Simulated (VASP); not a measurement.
# BePd (Pm-3m) in VASP: further runs

BePd is run at these levels: PBEsol; tasks: single point.

Everything below comes from runs of VASP 6.6.1. Logs are shortened: lines on timing, memory, paths and dates and some standing lists are left out, and cuts for length are marked.

### Step 1. The cell of the first run

Symmetry: Pm-3m, No. 221, cubic system. The conventional cell has a = 2.798 Å, b = 2.798 Å, c = 2.798 Å, α = 90.00°, β = 90.00°, γ = 90.00°. Within 3.2 Å of Be (site symmetry m-3m) lie 8 Pd at 2.42 Å and 6 Be at 2.80 Å. Within 3.2 Å of Pd (site symmetry m-3m) lie 8 Be at 2.42 Å and 6 Pd at 2.80 Å.

### Step 2. Single point, PBEsol

INCAR

```
ALGO = Normal
EDIFF = 1E-6
ENCUT = 600
GGA = PS
GGA_COMPAT = False
ISIF = 2
ISMEAR = 1
LASPH = True
LCHARG = False
LREAL = False
LWAVE = False
NBANDS = 13
NELM = 120
PREC = Accurate
SIGMA = 0.05
```

KPOINTS

```
k-points
0
Gamma
  17 17 17
```

POSCAR

```
BePd
1.0
    2.7975728893      0.0000000000      0.0000000000
    0.0000000000      2.7975728893      0.0000000000
    0.0000000000      0.0000000000      2.7975728893
Be Pd
1 1
Direct
    0.0000000000      0.0000000000      0.0000000000
    0.5000000000      0.5000000000      0.5000000000
```

Potentials or basis: VASP PAW PBE potentials, release 64 (Be, Pd).

Started as:

```bash
$ cat potpaw_PBE.64/Be/POTCAR potpaw_PBE.64/Pd/POTCAR > POTCAR
$ mpirun -np 1 vasp_std > vasp.out
```

OUTCAR:

```text
EDIFF = 1E-6
   ENCUT = 600
   GGA = PS
   ISIF = 2
   ISMEAR = 1
   LASPH = True
   LREAL = False
   NELM = 120
   PREC = Accurate

 ion  position               nearest neighbor table
   1  0.000  0.000  0.000-   2 2.42   2 2.42   2 2.42   2 2.42   2 2.42   2 2.42   2 2.42   2 2.42

   2  0.500  0.500  0.500-   1 2.42   1 2.42   1 2.42   1 2.42   1 2.42   1 2.42   1 2.42   1 2.42

  LATTYP: Found a simple cubic cell.
 ALAT       =     2.7975728893

  Lattice vectors:

 A1 = (   2.7975728893,   0.0000000000,   0.0000000000)
 A2 = (   0.0000000000,   2.7975728893,   0.0000000000)
 A3 = (   0.0000000000,   0.0000000000,   2.7975728893)

Analysis of symmetry for initial positions (statically):
=====================================================================
 Subroutine PRICEL returns:
 Original cell was already a primitive cell.

 Routine SETGRP: Setting up the symmetry group for a
 simple cubic supercell.

 Subroutine GETGRP returns: Found 48 space group operations
 (whereof 48 operations were pure point group operations)
 out of a pool of 48 trial point group operations.

The static configuration has the point symmetry O_h .

Analysis of symmetry for dynamics (positions and initial velocities):
=====================================================================
 Subroutine PRICEL returns:
 Original cell was already a primitive cell.

 Routine SETGRP: Setting up the symmetry group for a
 simple cubic supercell.

 Subroutine GETGRP returns: Found 48 space group operations
 (whereof 48 operations were pure point group operations)
 out of a pool of 48 trial point group operations.

The dynamic configuration has the point symmetry O_h .

 Subroutine INISYM returns: Found 48 space group operations
 (whereof 48 operations are pure point group operations),
 and found     1 'primitive' translations

----------------------------------------------------------------------------------------

                                     Primitive cell

  volume of cell :      21.8950

  direct lattice vectors                    reciprocal lattice vectors
     2.797572889  0.000000000  0.000000000     0.357452706  0.000000000  0.000000000
     0.000000000  2.797572889  0.000000000     0.000000000  0.357452706  0.000000000
     0.000000000  0.000000000  2.797572889     0.000000000  0.000000000  0.357452706

  length of vectors
     2.797572889  2.797572889  2.797572889     0.357452706  0.357452706  0.357452706

  position of ions in fractional coordinates (direct lattice)
     0.000000000  0.000000000  0.000000000
     0.500000000  0.500000000  0.500000000

  ion indices of the primitive-cell ions
   primitive index   ion index
                 1           1
                 2           2

----------------------------------------------------------------------------------------

 KPOINTS: k-points

Automatic generation of k-mesh.
 Grid dimensions read from file:
 generate k-points for:   17   17   17

 Generating k-lattice:

  Cartesian coordinates                     Fractional coordinates (reciprocal lattice)
     0.021026630  0.000000000  0.000000000     0.058823529  0.000000000  0.000000000
     0.000000000  0.021026630  0.000000000     0.000000000  0.058823529  0.000000000
     0.000000000  0.000000000  0.021026630     0.000000000  0.000000000  0.058823529

  Length of vectors
     0.021026630  0.021026630  0.021026630

  Shift w.r.t. Gamma in fractional coordinates (k-lattice)
     0.000000000  0.000000000  0.000000000

 Subroutine IBZKPT returns following result:
 ===========================================

 Found    165 irreducible k-points:

 Following reciprocal coordinates:
            Coordinates               Weight
  0.000000  0.000000  0.000000      1.000000
  0.058824  0.000000  0.000000      6.000000
  0.117647  0.000000  0.000000      6.000000
  0.176471  0.000000  0.000000      6.000000
  0.235294  0.000000  0.000000      6.000000
  0.294118  0.000000  0.000000      6.000000
[... 16 lines left out ...]
  0.411765  0.117647  0.000000     24.000000
  0.470588  0.117647  0.000000     24.000000
 [... further k-points ...]
   k-points           NKPTS =    165   k-points in BZ     NKDIM =    165   number of bands    NBANDS=     13
   number of dos      NEDOS =    301   number of ions     NIONS =      2
   total plane-waves  NPLWV =  13824
   dimension x,y,z NGX =    24 NGY =   24 NGZ =   24
   dimension x,y,z NGXF=    48 NGYF=   48 NGZF=   48
   ions per type =               1   1
   NGX,Y,Z   is equivalent  to a cutoff of  14.26, 14.26, 14.26 a.u.
   NGXF,Y,Z  is equivalent  to a cutoff of  28.52, 28.52, 28.52 a.u.
 SYSTEM =  unknown system
   PREC   = accura    normal or accurate (medium, high low for compatibility)
   ISTART =      0    job   : 0-new  1-cont  2-samecut
   ICHARG =      2    charge: 1-file 2-atom 10-const
   ISPIN  =      1    spin polarized calculation?
   LNONCOLLINEAR =      F non collinear calculations
   LSORBIT =      F    spin-orbit coupling
   LASPH  =      T    aspherical Exc in radial PAW
   ENCUT  =  600.0 eV  44.10 Ry    6.64 a.u.   5.59  5.59  5.59*2*pi/ulx,y,z
   NELM   =    120;   NELMIN=  2; NELMDL= -5     # of ELM steps
   EDIFF  = 0.1E-05   stopping-criterion for ELM
   LREAL  =      F    real-space projection
   EDIFFG = 0.1E-04   stopping-criterion for IOM
   NSW    =      0    number of steps for IOM
   IBRION =     -1    ionic relax: 0-MD 1-quasi-New 2-CG
   NFREE  =      0    steps in history (QN), initial steepest desc. (CG)
   ISIF   =      2    stress and relaxation
   ISYM   =      2    0-nonsym 1-usesym 2-fastsym
   POTIM  = 0.5000    time-step for ionic-motion
   TEBEG  =    0.0;   TEEND  =   0.0 temperature during run
   PSTRESS=    0.0 pullay stress
   NELECT =      12.0000    total number of electrons
   NUPDOWN=      -1.0000    fix difference up-down
   EMIN   =  10.00;   EMAX   =-10.00  energy-range for DOS
   EFERMI =   0.00;   METHOD = LEGACY
   ISMEAR =     1;   SIGMA  =   0.05  broadening in eV -4-tet -1-fermi 0-gaus
   EFERMI_NEDOS =   21; number of points for ismear=-14 and -15
   IALGO  =     38    algorithm
   IMIX   =      4    mixing-type and parameters
     AMIX     =   0.40;   BMIX     =  1.00
     AMIX_MAG =   1.60;   BMIX_MAG =  1.00
  volume/ion in A,a.u.               =      10.95        73.88
  Fermi-wavevector in a.u.,A,eV,Ry     =   1.339740  2.531741 24.421139  1.794903
  Thomas-Fermi vector in A             =   2.468108
   LORBIT       =      0    0 simple, 1 ext, 2 COOP (PROOUT), +10 PAW based schemes
   GGA     = PS    functional components
   LHFCALC =     F    Hartree Fock is set to
   AEXX    =    0.0000 exact exchange contribution
   IVDW    =     0    specifies the selected vdW correction
   LEPSILON=     F    determine dielectric tensor
   LRPA    =     F    only Hartree local field effects (RPA)
 non-spin polarized calculation
 Methfessel and Paxton  Order N= 1 SIGMA  =   0.05
  energy-cutoff  :      600.00
  volume of cell :       21.89
 maximum number of plane-waves:       743
 NGX is ok and might be reduce to    24
   NGX = 11   NGY = 11   NGZ = 11

 number of electron      12.0000005 magnetization

 Free energy of the ion-electron system (eV)
  ---------------------------------------------------
  ext. energy  EPLUGINS =         0.00000000
  ---------------------------------------------------
  free energy    TOTEN  =       -11.20950168 eV

  energy without entropy =      -11.20901303  energy(sigma->0) =      -11.20933880

 E-fermi :  10.0537     XC(G=0): -12.5903

 val. band max:       10.0351356789   @ k =   0.4706   0.1765   0.0000
 cond. band min:      10.0570536402   @ k =   0.4706   0.1176   0.0000
 fundamental gap:      0.0219179614
 Fermi energy:        10.0536548571

 k-point     1 :       0.0000    0.0000    0.0000
  band No.  band energies     occupation
      1       0.2161      2.00000
      2       4.3042      2.00000
      3       4.3042      2.00000
      4       7.6695      2.00000
      5       7.6695      2.00000
      6       7.6695      2.00000
      7      15.4363      0.00000
      8      15.4363      0.00000
      9      15.4363      0.00000
     10      24.4336      0.00000
     11      24.4336      0.00000
     12      27.1344      0.00000
     13      33.6311      0.00000

 k-point     2 :       0.0588    0.0000    0.0000
  band No.  band energies     occupation
      1       0.2838      2.00000
      2       4.3199      2.00000
      3       4.3402      2.00000
      4       7.5998      2.00000
      5       7.5998      2.00000
      6       7.6743      2.00000
      7      15.1710      0.00000
      8      15.5675      0.00000
      9      15.5675      0.00000
     10      24.3136      0.00000
     11      24.6950      0.00000
     12      27.1753      0.00000
     13      33.5414      0.00000

 k-point     3 :       0.1176    0.0000    0.0000
  band No.  band energies     occupation
      1       0.4826      2.00000
      2       4.3653      2.00000
      3       4.4442      2.00000
      4       7.4094      2.00000
      5       7.4094      2.00000
      6       7.6883      2.00000
      7      14.4827      0.00000
      8      15.9426      0.00000
      9      15.9426      0.00000
     10      23.9798      0.00000
     11      25.2656      0.00000
     12      27.3845      0.00000
     13      32.6669      0.00000
[... 305 lines left out ...]
 k-point    23 :       0.4118    0.1176    0.0000
  band No.  band energies     occupation
      1       2.8525      2.00000
      2       4.7849      2.00000
      3       4.9783      2.00000
      4       6.2361      2.00000
      5       6.5240      2.00000
      6       7.6261      2.00000
      7      10.4244     -0.00000
      8      18.3980      0.00000
      9      19.7056      0.00000
     10      22.3502      0.00000
     11      23.8198      0.00000
     12      26.1008      0.00000
     13      26.4881      0.00000

 k-point    24 :       0.4706    0.1176    0.0000
  band No.  band energies     occupation
      1       3.1365      2.00000
      2       4.6876      2.00000
      3       4.9713      2.00000
      4       6.1533      2.00000
      5       6.6434      2.00000
      6       7.6394      2.00000
      7      10.0571      0.88524
      8      18.8246      0.00000
      9      20.1336      0.00000
     10      22.2264      0.00000
     11      23.2670      0.00000
     12      25.5153      0.00000
     13      26.3616      0.00000

 [... further k-points ...]
[... 5 lines left out ...]
  --------------------------------------------------------------------------------------
  -------------------------------------------------------------------------------------
  Total        0.0076694      0.0076694      0.0076694      0.0000000      0.0000000     -0.0000000
  in kB        0.5612152      0.5612152      0.5612152      0.0000000      0.0000000     -0.0000000
  external PRESSURE =       0.5612152 kB  Pullay stress =       0.0000000 kB

 VOLUME and BASIS-vectors are now :
 -----------------------------------------------------------------------------
  energy-cutoff  :      600.00
  volume of cell :       21.89
      direct lattice vectors                 reciprocal lattice vectors
     2.797572889  0.000000000  0.000000000     0.357452706  0.000000000  0.000000000
     0.000000000  2.797572889  0.000000000     0.000000000  0.357452706  0.000000000
     0.000000000  0.000000000  2.797572889     0.000000000  0.000000000  0.357452706

 POSITION                                       TOTAL-FORCE (eV/Angst)
 -----------------------------------------------------------------------------------
      0.00000      0.00000      0.00000         0.000000      0.000000      0.000000
      1.39879      1.39879      1.39879         0.000000      0.000000      0.000000
 -----------------------------------------------------------------------------------
    total drift:                                0.000000     -0.000000     -0.000000

  FREE ENERGIE OF THE ION-ELECTRON SYSTEM (eV)
  ---------------------------------------------------
  free  energy   TOTEN  =       -11.2095016809 eV

  energy  without entropy=      -11.2090130272  energy(sigma->0) =      -11.20933880
```

Wall time 42 s (1 thread of Intel Xeon 8259CL, shared host); peak memory 0.19 GiB.

Results:

| Property | Result |
| --- | --- |
| Free energy | -11.2095 eV |
| Pressure | 0.1 GPa |
| Band gap on the k mesh | zero (bands 6 and 7 overlap by 5.79 eV) |

Caveat: the PAW data sets were made with another functional, which shifts forces and pressure a little.

### Step 3. Single point, PBEsol

INCAR

```
SYSTEM = BePd
PREC     = Accurate       ! precision mode
ENCUT    = 600            ! plane-wave cutoff, eV
EDIFF    = 1E-6           ! SCF threshold, eV
ISMEAR   = 1              ! smearing method
SIGMA    = 0.05           ! smearing width, eV
LREAL    = .False.        ! projectors in reciprocal space
LASPH    = .True.         ! aspherical terms in the spheres
NELM     = 120            ! most SCF steps
ALGO     = Normal         ! electronic algorithm
ISIF     = 2              ! what is computed and relaxed
LWAVE    = .False.        ! write WAVECAR
LCHARG   = .False.        ! write CHGCAR
GGA      = PS             ! functional
NBANDS   = 13             ! bands
GGA_COMPAT= .False.
```

KPOINTS

```
regular mesh
0
Gamma
  17 17 17
  0 0 0
```

POSCAR is that of step 2.

Potentials or basis: VASP PAW PBE potentials, release 64 (Be, Pd).

Started as:

```bash
$ cat potpaw_PBE.64/Be/POTCAR potpaw_PBE.64/Pd/POTCAR > POTCAR
$ mpirun -np 1 vasp_std > vasp.out
```

It took 39 s on 1 thread of Intel Xeon 8259CL, shared host; peak memory 0.19 GiB.

It converged, with:

| Quantity | Value |
| --- | --- |
| Free energy | -11.2095 eV |
| Pressure | 0.1 GPa |
| Band gap on the k mesh | zero (bands 6 and 7 overlap by 5.79 eV) |

Levels at points of the mesh, in eV from the Fermi level:
```tsv
k point	band 3	band 4	band 5	band 6	band 7	band 8	band 9	band 10
(0.00, 0.00, 0.00)	-5.75	-2.38	-2.38	-2.38	5.38	5.38	5.38	14.38
```

Caveat: the PAW data sets were made with another functional, which shifts forces and pressure a little.

### Step 4. Single point, PBEsol

This run uses another cell than the first one, of 11.11 Å³/atom.

INCAR

```
ALGO = Normal
EDIFF = 1E-6
ENCUT = 600
GGA = PS
GGA_COMPAT = False
ISIF = 2
ISMEAR = 1
LASPH = True
LCHARG = False
LREAL = False
LWAVE = False
NBANDS = 13
NELM = 120
PREC = Accurate
SIGMA = 0.05
```

KPOINTS

```
k-points
0
Gamma
  16 16 16
```

POSCAR

```
BePd
1.0
    2.8114913915      0.0000000000      0.0000000000
    0.0000000000      2.8114913915      0.0000000000
    0.0000000000      0.0000000000      2.8114913915
Be Pd
1 1
Direct
    0.0000000000      0.0000000000      0.0000000000
    0.5000000000      0.5000000000      0.5000000000
```

Started as:

```bash
$ cat potpaw_PBE.64/Be/POTCAR potpaw_PBE.64/Pd/POTCAR > POTCAR
$ mpirun -np 1 vasp_std > vasp.out
```

It took 38 s on 1 thread of Intel Xeon 8259CL, shared host; peak memory 0.19 GiB.

The run converged. Its results:

```yaml
Free_energy: -11.2069 eV
Pressure: -2.6 GPa
Band_gap_on_the_k_mesh: zero (bands 6 and 7 overlap by 6.06 eV)
```

Levels at points of the mesh, in eV from the Fermi level:
| k point | band 2 | band 3 | band 4 | band 5 | band 6 | band 7 | band 8 | band 9 | band 10 | band 11 |
| --- | --- | --- | --- | --- | --- | --- | --- | --- | --- | --- |
| (0.00, 0.00, 0.00) | -5.61 | -5.61 | -2.33 | -2.33 | -2.33 | 5.39 | 5.39 | 5.39 | 14.29 | 14.29 |
| (0.50, 0.00, 0.00) | -5.12 | -4.70 | -3.88 | -3.88 | -2.18 | -0.01 | 10.25 | 10.25 | 11.40 | 14.66 |
| (0.50, 0.50, 0.00) | -4.89 | -3.35 | -3.35 | -1.87 | -1.87 | -1.28 | 5.46 | 6.08 | 8.82 | 15.77 |
| (0.50, 0.50, 0.50) | -6.40 | -6.40 | -1.21 | -1.21 | 4.78 | 5.57 | 5.57 | 5.57 | 6.76 | 6.76 |

Caveat: the PAW data sets were made with another functional, which shifts forces and pressure a little.

The gap in the log of VASP goes by the Fermi energy; the results here count the filled bands.